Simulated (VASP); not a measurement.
# CsGe2S2 (Pm) in VASP: single point with PBE

Aim: the single point of CsGe2S2 with PBE.

All numbers are computed with VASP 6.6.1; they aren't measurements. Logs are shortened: lines on timing, memory, paths and dates and some standing lists are left out, and cuts for length are marked.

## Step 1: The cell of the first run

The typed cell holds 10 atoms: a = 5.259 Å, b = 3.568 Å, c = 16.201 Å, α = 90.00°, β = 89.98°, γ = 90.00°.

## Step 2: Single point, PBE

INCAR reads:

```
SYSTEM = CsGe2S2
PREC     = Accurate       ! precision mode
ENCUT    = 520            ! plane-wave cutoff, eV
EDIFF    = 1E-6           ! SCF threshold, eV
ISMEAR   = 0              ! smearing method
SIGMA    = 0.1            ! smearing width, eV
LREAL    = .False.        ! projectors in reciprocal space
LASPH    = .True.         ! aspherical terms in the spheres
NELM     = 60             ! most SCF steps
ALGO     = Normal         ! electronic algorithm
ISIF     = 2              ! what is computed and relaxed
LWAVE    = .False.        ! write WAVECAR
LCHARG   = .True.         ! write CHGCAR
GGA      = PE             ! functional
LELF     = .True.         ! ELF
LVHAR    = .True.       
NBANDS   = 60             ! bands
```

KPOINTS reads:

```
Automatic mesh
0
Gamma
  4 6 1
  0 0 0
```

POSCAR reads:

```
CsGe2S2
1.0
    5.2587794115      0.0000000000      0.0007196299
    0.0000000000      3.5680208017      0.0000000000
    0.0028338947      0.0000000000     16.2005699545
Cs Ge S
2 4 4
Direct
    0.1872192366      0.0000000000      0.3283687019
    0.8127103790      0.0000000000      0.8283476094
    0.6634377142      0.0000000000      0.1643058304
    0.2102360976      0.5000000000     -0.0024832374
    0.3365648565      0.0000000000      0.6642921429
    0.7898926555      0.5000000000      0.4975915058
    0.5102893933      0.0000000000      0.0164140778
    0.9725559578      0.5000000000      0.1470070128
    0.4897168835      0.0000000000      0.5164068365
    0.0273768260      0.5000000000      0.6470437899
```

Potentials or basis: VASP PAW PBE potentials, release 64 (Cs_sv, Ge_d, S).

Started as:

```bash
$ cat potpaw_PBE.64/Cs_sv/POTCAR potpaw_PBE.64/Ge_d/POTCAR potpaw_PBE.64/S/POTCAR > POTCAR
$ mpirun -np 1 vasp_std > vasp.out
```

OUTCAR:

```text
SYSTEM = CsGe2S2
   PREC = Accurate
   ENCUT = 520
   EDIFF = 1E-6
   ISMEAR = 0
   LREAL = .False.
   LASPH = .True.
   NELM = 60
   ISIF = 2
   GGA = PE

 ion  position               nearest neighbor table
   1  0.187  0.000  0.328-
   2  0.813  0.000  0.828-
   3  0.663  0.000  0.164-   8 2.43   8 2.43   7 2.53
   4  0.210  0.500  0.998-   7 2.40   7 2.40   8 2.73
   5  0.337  0.000  0.664-  10 2.43  10 2.43   9 2.53
   6  0.790  0.500  0.498-   9 2.40   9 2.40  10 2.72
   7  0.510  0.000  0.016-   4 2.40   4 2.40   3 2.53
   8  0.973  0.500  0.147-   3 2.43   3 2.43   4 2.73
   9  0.490  0.000  0.516-   6 2.40   6 2.40   5 2.53
  10  0.027  0.500  0.647-   5 2.43   5 2.43   6 2.72

  LATTYP: Found a simple monoclinic cell.
 ALAT       =     5.2587794607
 B/A-ratio  =     0.6784883885
 C/A-ratio  =     3.0806711564
 COS(beta)  =    -0.0003117691

  Lattice vectors:

 A1 = (   5.2587794115,   0.0000000000,   0.0007196299)
 A2 = (   0.0000000000,  -3.5680208017,   0.0000000000)
 A3 = (  -0.0028338947,   0.0000000000, -16.2005699545)

Analysis of symmetry for initial positions (statically):
=====================================================================
 Subroutine PRICEL returns:
 Original cell was already a primitive cell.

 Routine SETGRP: Setting up the symmetry group for a
 simple monoclinic supercell.

 Subroutine GETGRP returns: Found  2 space group operations
 (whereof  2 operations were pure point group operations)
 out of a pool of  4 trial point group operations.

The static configuration has the point symmetry C_1h.

Analysis of symmetry for dynamics (positions and initial velocities):
=====================================================================
 Subroutine PRICEL returns:
 Original cell was already a primitive cell.

 Routine SETGRP: Setting up the symmetry group for a
 simple monoclinic supercell.

 Subroutine GETGRP returns: Found  2 space group operations
 (whereof  2 operations were pure point group operations)
 out of a pool of  4 trial point group operations.

The dynamic configuration has the point symmetry C_1h.

 Subroutine INISYM returns: Found  2 space group operations
 (whereof  2 operations are pure point group operations),
 and found     1 'primitive' translations

----------------------------------------------------------------------------------------

                                     Primitive cell

  volume of cell :     303.9783

  direct lattice vectors                    reciprocal lattice vectors
     5.258779411  0.000000000  0.000719630     0.190158199  0.000000000 -0.000033264
     0.000000000  3.568020802  0.000000000     0.000000000  0.280267424  0.000000000
     0.002833895  0.000000000 16.200569955    -0.000008447  0.000000000  0.061726225

  length of vectors
     5.258779461  3.568020802 16.200570202     0.190158202  0.280267424  0.061726225

  position of ions in fractional coordinates (direct lattice)
     0.187219237  0.000000000  0.328368702
     0.812710379  0.000000000  0.828347609
     0.663437714  0.000000000  0.164305830
     0.210236098  0.500000000  0.997516763
     0.336564856  0.000000000  0.664292143
     0.789892655  0.500000000  0.497591506
     0.510289393  0.000000000  0.016414078
     0.972555958  0.500000000  0.147007013
     0.489716884  0.000000000  0.516406837
     0.027376826  0.500000000  0.647043790

  ion indices of the primitive-cell ions
   primitive index   ion index
                 1           1
                 2           2
                 3           3
                 4           4
                 5           5
                 6           6
                 7           7
                 8           8
                 9           9
                10          10

----------------------------------------------------------------------------------------

 KPOINTS: Automatic mesh

Automatic generation of k-mesh.
 Grid dimensions read from file:
 generate k-points for:    4    6    1

 Generating k-lattice:

  Cartesian coordinates                     Fractional coordinates (reciprocal lattice)
     0.047539550  0.000000000 -0.000008316     0.250000000  0.000000000  0.000000000
     0.000000000  0.046711237  0.000000000     0.000000000  0.166666667  0.000000000
    -0.000008447  0.000000000  0.061726225     0.000000000  0.000000000  1.000000000

  Length of vectors
     0.047539551  0.046711237  0.061726225

  Shift w.r.t. Gamma in fractional coordinates (k-lattice)
     0.000000000  0.000000000  0.000000000

 Subroutine IBZKPT returns following result:
 ===========================================

 Found     12 irreducible k-points:

 Following reciprocal coordinates:
            Coordinates               Weight
  0.000000  0.000000  0.000000      1.000000
  0.250000  0.000000  0.000000      2.000000
  0.500000  0.000000  0.000000      1.000000
  0.000000  0.166667  0.000000      2.000000
  0.250000  0.166667  0.000000      4.000000
  0.500000  0.166667  0.000000      2.000000
  0.000000  0.333333  0.000000      2.000000
  0.250000  0.333333  0.000000      4.000000
  0.500000  0.333333  0.000000      2.000000
  0.000000  0.500000  0.000000      1.000000
  0.250000  0.500000  0.000000      2.000000
  0.500000  0.500000  0.000000      1.000000
   k-points           NKPTS =     12   k-points in BZ     NKDIM =     12   number of bands    NBANDS=     60
   number of dos      NEDOS =    301   number of ions     NIONS =     10
   total plane-waves  NPLWV = 134400
   dimension x,y,z NGX =    40 NGY =   28 NGZ =  120
   dimension x,y,z NGXF=    80 NGYF=   56 NGZF=  240
   ions per type =               2   4   4
   NGX,Y,Z   is equivalent  to a cutoff of  12.65, 13.05, 12.31 a.u.
   NGXF,Y,Z  is equivalent  to a cutoff of  25.29, 26.09, 24.63 a.u.
 SYSTEM =  CsGe2S2
   PREC   = accura    normal or accurate (medium, high low for compatibility)
   ISTART =      0    job   : 0-new  1-cont  2-samecut
   ICHARG =      2    charge: 1-file 2-atom 10-const
   ISPIN  =      1    spin polarized calculation?
   LNONCOLLINEAR =      F non collinear calculations
   LSORBIT =      F    spin-orbit coupling
   LASPH  =      T    aspherical Exc in radial PAW
   ENCUT  =  520.0 eV  38.22 Ry    6.18 a.u.   9.78  6.63 30.12*2*pi/ulx,y,z
   NELM   =     60;   NELMIN=  2; NELMDL= -5     # of ELM steps
   EDIFF  = 0.1E-05   stopping-criterion for ELM
   LREAL  =      F    real-space projection
   EDIFFG = 0.1E-04   stopping-criterion for IOM
   NSW    =      0    number of steps for IOM
   IBRION =     -1    ionic relax: 0-MD 1-quasi-New 2-CG
   NFREE  =      0    steps in history (QN), initial steepest desc. (CG)
   ISIF   =      2    stress and relaxation
   ISYM   =      2    0-nonsym 1-usesym 2-fastsym
   POTIM  = 0.5000    time-step for ionic-motion
   TEBEG  =    0.0;   TEEND  =   0.0 temperature during run
   PSTRESS=    0.0 pullay stress
   NELECT =      98.0000    total number of electrons
   NUPDOWN=      -1.0000    fix difference up-down
   EMIN   =  10.00;   EMAX   =-10.00  energy-range for DOS
   EFERMI =   0.00;   METHOD = LEGACY
   ISMEAR =     0;   SIGMA  =   0.10  broadening in eV -4-tet -1-fermi 0-gaus
   EFERMI_NEDOS =   21; number of points for ismear=-14 and -15
   IALGO  =     38    algorithm
   IMIX   =      4    mixing-type and parameters
     AMIX     =   0.40;   BMIX     =  1.00
     AMIX_MAG =   1.60;   BMIX_MAG =  1.00
  volume/ion in A,a.u.               =      30.40       205.13
  Fermi-wavevector in a.u.,A,eV,Ry     =   1.122542  2.121297 17.144713  1.260101
  Thomas-Fermi vector in A             =   2.259203
   LORBIT       =      0    0 simple, 1 ext, 2 COOP (PROOUT), +10 PAW based schemes
   GGA     = PE    functional components
   LHFCALC =     F    Hartree Fock is set to
   AEXX    =    0.0000 exact exchange contribution
   IVDW    =     0    specifies the selected vdW correction
   LEPSILON=     F    determine dielectric tensor
   LRPA    =     F    only Hartree local field effects (RPA)
 non-spin polarized calculation
 Gauss-broadening in eV      SIGMA  =   0.10
  energy-cutoff  :      520.00
  volume of cell :      303.98
 maximum number of plane-waves:      8222
 NGX is ok and might be reduce to    40
   NGX = 19   NGY = 13   NGZ = 61

 number of electron      98.0000013 magnetization

 Free energy of the ion-electron system (eV)
  ---------------------------------------------------
  ext. energy  EPLUGINS =         0.00000000
  ---------------------------------------------------
  free energy    TOTEN  =       -39.25581887 eV

  energy without entropy =      -39.23686332  energy(sigma->0) =      -39.24634109

 E-fermi :   3.9818     XC(G=0):  -8.5809

 val. band max:        3.9577548772   @ k =   0.2500   0.5000   0.0000
 cond. band min:       4.0898683523   @ k =   0.0000   0.1667   0.0000
 fundamental gap:      0.1321134750
 Fermi energy:         3.9818435349

 k-point     1 :       0.0000    0.0000    0.0000
  band No.  band energies     occupation
      1     -21.6158      2.00000
      2     -21.6158      2.00000
      3     -21.6044      2.00000
      4     -21.6044      2.00000
      5     -21.5935      2.00000
      6     -21.5935      2.00000
[... 52 lines left out ...]
     59       6.7965      0.00000
     60       6.7993      0.00000

 k-point     2 :       0.2500    0.0000    0.0000
  band No.  band energies     occupation
      1     -21.6157      2.00000
      2     -21.6157      2.00000
      3     -21.6044      2.00000
      4     -21.6044      2.00000
      5     -21.5935      2.00000
      6     -21.5935      2.00000
[... 619 lines left out ...]
     59       6.2073      0.00000
     60       6.5321      0.00000

 k-point    12 :       0.5000    0.5000    0.0000
  band No.  band energies     occupation
      1     -21.6144      2.00000
      2     -21.6144      2.00000
      3     -21.6085      2.00000
      4     -21.6084      2.00000
      5     -21.6011      2.00000
      6     -21.6010      2.00000
[... 52 lines left out ...]
     59       6.8378      0.00000
     60       7.2439      0.00000

------------------------ aborting loop because EDIFF is reached ----------------------------------------

  FORCE on cell =-STRESS in cart. coord.  units (eV):
  Direction    XX          YY          ZZ          XY          YZ          ZX
  --------------------------------------------------------------------------------------
  -------------------------------------------------------------------------------------
  Total        0.1316186      0.1264596     -0.0331907      0.0000000      0.0000000     -0.0073446
  in kB        0.6937219      0.6665302     -0.1749380      0.0000000      0.0000000     -0.0387112
  external PRESSURE =       0.3951047 kB  Pullay stress =       0.0000000 kB

 VOLUME and BASIS-vectors are now :
 -----------------------------------------------------------------------------
  energy-cutoff  :      520.00
  volume of cell :      303.98
      direct lattice vectors                 reciprocal lattice vectors
     5.258779411  0.000000000  0.000719630     0.190158199  0.000000000 -0.000033264
     0.000000000  3.568020802  0.000000000     0.000000000  0.280267424  0.000000000
     0.002833895  0.000000000 16.200569955    -0.000008447  0.000000000  0.061726225

 POSITION                                       TOTAL-FORCE (eV/Angst)
 -----------------------------------------------------------------------------------
      0.98548      0.00000      5.31989        -0.010018      0.000000     -0.008447
      4.27621      0.00000     13.42029         0.009739      0.000000     -0.007854
      3.48934      0.00000      2.66233        -0.026334      0.000000      0.014485
      1.10841      1.78401     16.16049        -0.034022      0.000000     -0.014964
      1.77180      0.00000     10.76215         0.025689      0.000000      0.014866
      4.15528      1.78401      8.06183         0.033164      0.000000     -0.015789
      2.68355      0.00000      0.26628         0.027354      0.000000     -0.005411
      5.11487      1.78401      2.38230         0.015490      0.000000      0.014722
      2.57678      0.00000      8.36644        -0.026500      0.000000     -0.005535
      0.14580      1.78401     10.48250        -0.014561      0.000000      0.013926
 -----------------------------------------------------------------------------------
    total drift:                               -0.000091      0.000000      0.002236

  FREE ENERGIE OF THE ION-ELECTRON SYSTEM (eV)
  ---------------------------------------------------
  free  energy   TOTEN  =       -39.2558188659 eV

  energy  without entropy=      -39.2368633227  energy(sigma->0) =      -39.24634109
```

Run time: 2.4 min. Hardware: 1 thread of AMD EPYC 9R45 (Zen 5), shared host; peak memory 0.43 GiB.

Results:

```yaml
Free_energy: -39.2558 eV
Pressure: 0.0 GPa
Largest_force: 0.037 eV/Å
Band_gap_on_the_k_mesh: zero (bands 49 and 50 overlap by 1.02 eV)
```

Forces on the atoms (eV/Å):
```
Cs  -0.010  0.000 -0.008
Cs   0.010  0.000 -0.008
Ge  -0.026  0.000  0.014
Ge  -0.034  0.000 -0.015
Ge   0.026  0.000  0.015
Ge   0.033  0.000 -0.016
S    0.027  0.000 -0.005
S    0.015  0.000  0.015
S   -0.026  0.000 -0.006
S   -0.015  0.000  0.014
```

Stress tensor (GPa, compression positive):
```
 0.07  0.00  0.00
 0.00  0.07  0.00
 0.00  0.00 -0.02
```

Caveat: the k points lie up to 0.39 Å⁻¹ apart, too coarse for converged energies and pressures of a metal; spin-orbit coupling is left out, which moves the levels of the heavy elements.

The gap in the log of VASP goes by the Fermi energy; the results here count the filled bands.